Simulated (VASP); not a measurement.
# Na3SF (antiperovskite type (invented)) in VASP: a series of runs

Runs on Na3SF (antiperovskite type (invented)). Level: PBEsol. Tasks: single point.

All numbers are computed with VASP 6.6.1; they aren't measurements. Logs are shortened: lines on timing, memory, paths and dates and some standing lists are left out, and cuts for length are marked.

### Step 1. The cell of the first run

The structure is trigonal, space group R-3m (No. 166). Conventional cell: a = 7.227 Å, b = 7.227 Å, c = 8.984 Å, α = 90.00°, β = 90.00°, γ = 120.00°. F (site symmetry -3m) has 12 Na at 3.61 to 3.65 Å and 8 S at 4.43 to 4.49 Å within 4.7 Å. S (site symmetry -3m) has 6 Na at 2.57 Å within 3.4 Å. Within 3.4 Å of Na (site symmetry 2/m) lie 2 S at 2.57 Å.

### Step 2. Single point, PBEsol (strain trig of +0.005)

File INCAR:

```
ALGO = Normal
EDIFF = 1E-6
ENCUT = 520
GGA = PS
ISIF = 2
ISMEAR = 0
LASPH = T
LCHARG = F
LREAL = F
LWAVE = F
NBANDS = 25
NELM = 100
PREC = Accurate
SIGMA = 0.01
```

File KPOINTS:

```
k-points
0
Gamma
  4 4 4
```

File POSCAR:

```
Na3SF
1.0
    5.1356869555      0.0256784348      0.0256784348
    0.0256784348      5.1356869555      0.0256784348
    0.0256784348      0.0256784348      5.1356869555
F S Na
1 1 3
Direct
    0.0000000000      0.0000000000      0.0000000000
    0.5000000000      0.5000000000      0.5000000000
    0.5000000000      0.5000000000      0.0000000000
    0.5000000000      0.0000000000      0.5000000000
    0.0000000000      0.5000000000      0.5000000000
```

Potentials or basis: VASP PAW PBE potentials, release 64 (F, S, Na_pv).

On the command line:

```console
> cat potpaw_PBE.64/F/POTCAR potpaw_PBE.64/S/POTCAR potpaw_PBE.64/Na_pv/POTCAR > POTCAR
> mpirun -np 1 vasp_std > vasp.out
```

OUTCAR:

```text
EDIFF = 1E-6
   ENCUT = 520
   GGA = PS
   ISIF = 2
   ISMEAR = 0
   LASPH = T
   LREAL = F
   NELM = 100
   PREC = Accurate

 ion  position               nearest neighbor table
   1  0.000  0.000  0.000-
   2  0.500  0.500  0.500-   3 2.57   4 2.57   5 2.57   3 2.57   4 2.57   5 2.57
   3  0.500  0.500  0.000-   2 2.57   2 2.57
   4  0.500  0.000  0.500-   2 2.57   2 2.57
   5  0.000  0.500  0.500-   2 2.57   2 2.57

  LATTYP: Found a trigonal (rhomboedric) cell.
 ALAT       =     5.1358153461
 COS(alpha) =     0.0100244988

  Lattice vectors:

 A1 = (   5.1356869555,   0.0256784348,   0.0256784348)
 A2 = (   0.0256784348,   5.1356869555,   0.0256784348)
 A3 = (   0.0256784348,   0.0256784348,   5.1356869555)

Analysis of symmetry for initial positions (statically):
=====================================================================
 Subroutine PRICEL returns:
 Original cell was already a primitive cell.

 Routine SETGRP: Setting up the symmetry group for a
 trigonal (rhombohedral) supercell.

 Subroutine GETGRP returns: Found 12 space group operations
 (whereof 12 operations were pure point group operations)
 out of a pool of 12 trial point group operations.

The static configuration has the point symmetry D_3d.

Analysis of symmetry for dynamics (positions and initial velocities):
=====================================================================
 Subroutine PRICEL returns:
 Original cell was already a primitive cell.

 Routine SETGRP: Setting up the symmetry group for a
 trigonal (rhombohedral) supercell.

 Subroutine GETGRP returns: Found 12 space group operations
 (whereof 12 operations were pure point group operations)
 out of a pool of 12 trial point group operations.

The dynamic configuration has the point symmetry D_3d.

 Subroutine INISYM returns: Found 12 space group operations
 (whereof 12 operations are pure point group operations),
 and found     1 'primitive' translations

----------------------------------------------------------------------------------------

                                     Primitive cell

  volume of cell :     135.4451

  direct lattice vectors                    reciprocal lattice vectors
[... 71 lines left out ...]
 SYSTEM =  unknown system
   PREC   = accura    normal or accurate (medium, high low for compatibility)
   ISTART =      0    job   : 0-new  1-cont  2-samecut
   ICHARG =      2    charge: 1-file 2-atom 10-const
   ISPIN  =      1    spin polarized calculation?
   LNONCOLLINEAR =      F non collinear calculations
   LSORBIT =      F    spin-orbit coupling
   LASPH  =      T    aspherical Exc in radial PAW
   ENCUT  =  520.0 eV  38.22 Ry    6.18 a.u.   9.55  9.55  9.55*2*pi/ulx,y,z
   NELM   =    100;   NELMIN=  2; NELMDL= -5     # of ELM steps
   EDIFF  = 0.1E-05   stopping-criterion for ELM
   LREAL  =      F    real-space projection
[... 7 lines left out ...]
   TEBEG  =    0.0;   TEEND  =   0.0 temperature during run
   PSTRESS=    0.0 pullay stress
   NELECT =      34.0000    total number of electrons
   NUPDOWN=      -1.0000    fix difference up-down
   EMIN   =  10.00;   EMAX   =-10.00  energy-range for DOS
   EFERMI =   0.00;   METHOD = LEGACY
   ISMEAR =     0;   SIGMA  =   0.01  broadening in eV -4-tet -1-fermi 0-gaus
   EFERMI_NEDOS =   21; number of points for ismear=-14 and -15
   IALGO  =     38    algorithm
   IMIX   =      4    mixing-type and parameters
     AMIX     =   0.40;   BMIX     =  1.00
     AMIX_MAG =   1.60;   BMIX_MAG =  1.00
  volume/ion in A,a.u.               =      27.09       182.81
  Fermi-wavevector in a.u.,A,eV,Ry     =   1.032714  1.951547 14.510590  1.066498
  Thomas-Fermi vector in A             =   2.166925
   LORBIT       =      0    0 simple, 1 ext, 2 COOP (PROOUT), +10 PAW based schemes
   GGA     = PS    functional components
   LHFCALC =     F    Hartree Fock is set to
   AEXX    =    0.0000 exact exchange contribution
   IVDW    =     0    specifies the selected vdW correction
   LEPSILON=     F    determine dielectric tensor
   LRPA    =     F    only Hartree local field effects (RPA)
 non-spin polarized calculation
 Gauss-broadening in eV      SIGMA  =   0.01
  energy-cutoff  :      520.00
  volume of cell :      135.45
 maximum number of plane-waves:      3719
 NGX is ok and might be reduce to    40
   NGX = 19   NGY = 19   NGZ = 19

 number of electron      34.0000048 magnetization

 Free energy of the ion-electron system (eV)
  ---------------------------------------------------
  ext. energy  EPLUGINS =         0.00000000
  ---------------------------------------------------
  free energy    TOTEN  =       -16.83019212 eV

  energy without entropy =      -16.83019212  energy(sigma->0) =      -16.83019212

 E-fermi :  -1.7247     XC(G=0):  -6.7177

 val. band max:       -1.7814638111   @ k =   0.0000   0.0000   0.0000
 cond. band min:       0.8496735962   @ k =   0.0000   0.0000   0.0000
 fundamental gap:      2.6311374073
 Fermi energy:        -1.7246935567

 k-point     1 :       0.0000    0.0000    0.0000
  band No.  band energies     occupation
      1     -23.8644      2.00000
      2     -23.8600      2.00000
      3     -23.8600      2.00000
      4     -23.8533      2.00000
      5     -23.8533      2.00000
      6     -23.8498      2.00000
[... 353 lines left out ...]
     24       6.2539      0.00000
     25       7.7515      0.00000

------------------------ aborting loop because EDIFF is reached ----------------------------------------

  FORCE on cell =-STRESS in cart. coord.  units (eV):
  Direction    XX          YY          ZZ          XY          YZ          ZX
  --------------------------------------------------------------------------------------
  -------------------------------------------------------------------------------------
  Total        0.0121457      0.0121457      0.0121457     -0.0363249     -0.0363249     -0.0363249
  in kB        0.1436718      0.1436718      0.1436718     -0.4296863     -0.4296863     -0.4296863
  external PRESSURE =       0.1436718 kB  Pullay stress =       0.0000000 kB

 VOLUME and BASIS-vectors are now :
 -----------------------------------------------------------------------------
  energy-cutoff  :      520.00
  volume of cell :      135.45
      direct lattice vectors                 reciprocal lattice vectors
     5.135686955  0.025678435  0.025678435     0.194725606 -0.000968784 -0.000968784
     0.025678435  5.135686955  0.025678435    -0.000968784  0.194725606 -0.000968784
     0.025678435  0.025678435  5.135686955    -0.000968784 -0.000968784  0.194725606

 POSITION                                       TOTAL-FORCE (eV/Angst)
 -----------------------------------------------------------------------------------
      0.00000      0.00000      0.00000        -0.000000     -0.000000      0.000000
      2.59352      2.59352      2.59352        -0.000000     -0.000000      0.000000
      2.58068      2.58068      0.02568        -0.000000      0.000000      0.000000
      2.58068      0.02568      2.58068        -0.000000     -0.000000     -0.000000
      0.02568      2.58068      2.58068         0.000000      0.000000      0.000000
 -----------------------------------------------------------------------------------
    total drift:                               -0.000000      0.000000     -0.000000

  FREE ENERGIE OF THE ION-ELECTRON SYSTEM (eV)
  ---------------------------------------------------
  free  energy   TOTEN  =       -16.8301921195 eV

  energy  without entropy=      -16.8301921195  energy(sigma->0) =      -16.83019212
```

OSZICAR:

```text
N       E                     dE             d eps       ncg     rms          rms(c)
DAV:   1     0.304995747632E+03    0.30500E+03   -0.16613E+04   650   0.135E+03
DAV:   2     0.166881479933E+02   -0.28831E+03   -0.27363E+03   660   0.359E+02
DAV:   3    -0.184737490468E+02   -0.35162E+02   -0.34683E+02   779   0.129E+02
DAV:   4    -0.195732643256E+02   -0.10995E+01   -0.10964E+01   727   0.234E+01
DAV:   5    -0.195993749030E+02   -0.26111E-01   -0.26096E-01   823   0.362E+00    0.733E+00
DAV:   6    -0.170195097493E+02    0.25799E+01   -0.74867E+00   771   0.125E+01    0.420E+00
DAV:   7    -0.168461320126E+02    0.17338E+00   -0.50016E-01   735   0.404E+00    0.256E+00
DAV:   8    -0.168111753566E+02    0.34957E-01   -0.99854E-02   841   0.216E+00    0.106E+00
DAV:   9    -0.168244455073E+02   -0.13270E-01   -0.26128E-02   716   0.120E+00    0.346E-01
DAV:  10    -0.168282247567E+02   -0.37792E-02   -0.19310E-03   824   0.292E-01    0.224E-01
DAV:  11    -0.168301378606E+02   -0.19131E-02   -0.17861E-03   678   0.196E-01    0.582E-02
DAV:  12    -0.168301735162E+02   -0.35656E-04   -0.90764E-05   862   0.705E-02    0.790E-03
DAV:  13    -0.168301934593E+02   -0.19943E-04   -0.61261E-05   587   0.339E-02    0.148E-02
DAV:  14    -0.168301924735E+02    0.98581E-06   -0.23557E-05   726   0.278E-02    0.497E-03
DAV:  15    -0.168301921195E+02    0.35393E-06   -0.29314E-06   615   0.997E-03
   1 F= -.16830192E+02 E0= -.16830192E+02  d E =-.177649E-17
```

stdout:

```text
POSCAR found type information on POSCAR F S Na
 POSCAR found :  3 types and       5 ions
 scaLAPACK will be used
 -----------------------------------------------------------------------------
|                                                                             |
|                                                                             |
|     You enforced a specific xc type in the INCAR file but a different       |
|     I HOPE YOU KNOW WHAT YOU ARE DOING!                                     |
|                                                                             |
 -----------------------------------------------------------------------------

 LDA part: xc-table for (Slater+PW92), standard interpolation
 POSCAR, INCAR and KPOINTS ok, starting setup
 FFT: planning ... GRIDC
 FFT: planning ... GRID_SOFT
 FFT: planning ... GRID
 WAVECAR not read
 entering main loop
```

It took 38 s on 1 thread of AMD EPYC 9R45 (Zen 5), shared host; peak memory 0.21 GiB.

Results:

| Item | Value |
| --- | --- |
| Free energy | -16.8302 eV |
| Pressure | 0.0 GPa |
| Band gap on the k mesh | 2.63 eV, direct |

Levels at points of the mesh, in eV from the valence-band top:
```
           k point  band 15  band 16  band 17  band 18  band 19  band 20
(0.00, 0.00, 0.00)    -0.03     0.00     0.00     2.63     6.26     6.26
(0.50, 0.00, 0.00)    -0.23    -0.23    -0.23     4.41     4.97     7.37
(0.50, 0.50, 0.00)    -0.20    -0.10    -0.09     4.62     5.87     6.30
(0.50, 0.50, 0.50)    -0.33    -0.33    -0.33     5.41     5.50     5.50
```

Caveat: the cell differs from its parent crystal (strain trig of +0.005); the PAW data sets were made with another functional, which shifts forces and pressure a little.

### Step 3. Single point, PBEsol

This run uses another cell than the first one, of 37.43 Å³/atom, 1.382 times its volume.

File INCAR:

```
SYSTEM = Na3SF
PREC = Accurate
ENCUT = 520
EDIFF = 1E-7
ISMEAR = 0
SIGMA = 0.1
LREAL = .FALSE.
LASPH = .TRUE.
NELM = 100
ALGO = Normal
ISIF = 2
LWAVE = .FALSE.
LCHARG = .TRUE.
GGA = PS
LELF = .TRUE.
LVHAR = .TRUE.
NBANDS = 25
```

File KPOINTS:

```
regular mesh
0
G
  4 4 4
  0 0 0
```

POSCAR, as its differences from that of step 2:

```diff
@@ -2,5 +2,5 @@
 1.0
-    5.1356869555      0.0256784348      0.0256784348
-    0.0256784348      5.1356869555      0.0256784348
-    0.0256784348      0.0256784348      5.1356869555
+    5.7200000000      0.0000000000      0.0000000000
+    0.0000000000      5.7200000000      0.0000000000
+    0.0000000000      0.0000000000      5.7200000000
 F S Na
```

Potentials or basis: VASP PAW PBE potentials, release 64 (F, S, Na_pv).

On the command line:

```console
> cat potpaw_PBE.64/F/POTCAR potpaw_PBE.64/S/POTCAR potpaw_PBE.64/Na_pv/POTCAR > POTCAR
> mpirun -np 1 vasp_std > vasp.out
```

Run time: 55 s. Hardware: 1 thread of AMD EPYC 9R45 (Zen 5), shared host; peak memory 0.3 GiB.

The run converged. Its results:

| Quantity | Value |
| --- | --- |
| Free energy | -16.1439 eV |
| Pressure | -3.3 GPa |
| Band gap on the k mesh | 1.96 eV, direct |

Levels at points of the mesh, in eV from the valence-band top:
```csv
k point,band 15,band 16,band 17,band 18,band 19,band 20
"(0.00, 0.00, 0.00)",0.00,0.00,0.00,1.96,5.08,5.08
"(0.50, 0.00, 0.00)",-0.14,-0.04,-0.04,3.24,4.02,5.89
"(0.50, 0.50, 0.00)",-0.03,-0.02,-0.02,4.07,4.33,5.02
"(0.50, 0.50, 0.50)",-0.10,-0.10,-0.10,4.67,4.67,4.67
```

Caveat: the PAW data sets were made with another functional, which shifts forces and pressure a little.

### Step 4. Single point, PBEsol (strain zz of -0.005)

File INCAR:

```
  PREC = Accurate
  ENCUT = 520
  EDIFF = 1E-6
  ISMEAR = 0
  SIGMA = 0.01
  LREAL = False
  LASPH = True
  NELM = 60
  ALGO = Normal
  ISIF = 2
  LWAVE = False
  LCHARG = False
  GGA = PS
  NBANDS = 25
```

File KPOINTS:

```
regular mesh
0
Gamma
  4 4 4
```

POSCAR, as its differences from that of step 3:

```diff
@@ -2,5 +2,5 @@
 1.0
-    5.7200000000      0.0000000000      0.0000000000
-    0.0000000000      5.7200000000      0.0000000000
-    0.0000000000      0.0000000000      5.7200000000
+    5.1356869555      0.0000000000      0.0000000000
+    0.0000000000      5.1356869555      0.0000000000
+    0.0000000000      0.0000000000      5.1100085207
 F S Na
```

On the command line:

```console
> cat potpaw_PBE.64/F/POTCAR potpaw_PBE.64/S/POTCAR potpaw_PBE.64/Na_pv/POTCAR > POTCAR
> mpirun -np 1 vasp_std > vasp.out
```

Run time: 50 s. Hardware: 1 thread of AMD EPYC 9R45 (Zen 5), shared host; peak memory 0.22 GiB.

The run converged. Its results:

| Item | Value |
| --- | --- |
| Free energy | -16.8298 eV |
| Pressure | 0.1 GPa |
| Band gap on the k mesh | 2.65 eV, direct |

Stress tensor (GPa, compression positive):
```
0.03 0.00 0.00
0.00 0.03 0.00
0.00 0.00 0.30
```

Levels at points of the mesh, in eV from the valence-band top:
```
           k point  band 15  band 16  band 17  band 18  band 19  band 20
(0.00, 0.00, 0.00)     0.00     0.00     0.00     2.65     6.26     6.31
(0.50, 0.00, 0.00)    -0.23    -0.23    -0.22     4.43     4.99     7.40
(0.50, 0.50, 0.00)    -0.19    -0.09    -0.09     4.64     5.91     6.35
(0.00, 0.00, 0.50)    -0.23    -0.23    -0.23     4.45     4.99     7.40
(0.50, 0.00, 0.50)    -0.19    -0.09    -0.09     4.63     5.90     6.36
(0.50, 0.50, 0.50)    -0.33    -0.33    -0.33     5.48     5.48     5.50
```

Caveat: the cell differs from its parent crystal (strain zz of -0.005); the PAW data sets were made with another functional, which shifts forces and pressure a little.

### Step 5. Summary

| cell | smearing | gap on the mesh (eV) | pressure (GPa) |
| --- | --- | --- | --- |
| a = 5.136 Å, angles 89.4°, 5 atoms | gaussian 0.01 eV | 2.63 | 0.0 |
| a = 5.720 Å, 5 atoms | gaussian 0.1 eV | 1.96 | -3.3 |
| a = 5.136, b = 5.136, c = 5.110 Å, 5 atoms | gaussian 0.01 eV | 2.65 | 0.1 |

Alike in all rows: task single point; level PBEsol; potentials or basis VASP PAW PBE potentials, release 64 (F, S, Na_pv); no spin polarisation; k mesh 4 × 4 × 4; cutoff (eV) 520.

Caveats: the PAW data sets were made with another functional, which shifts forces and pressure a little.

Absolute energies hang on the potentials; compare differences alone.
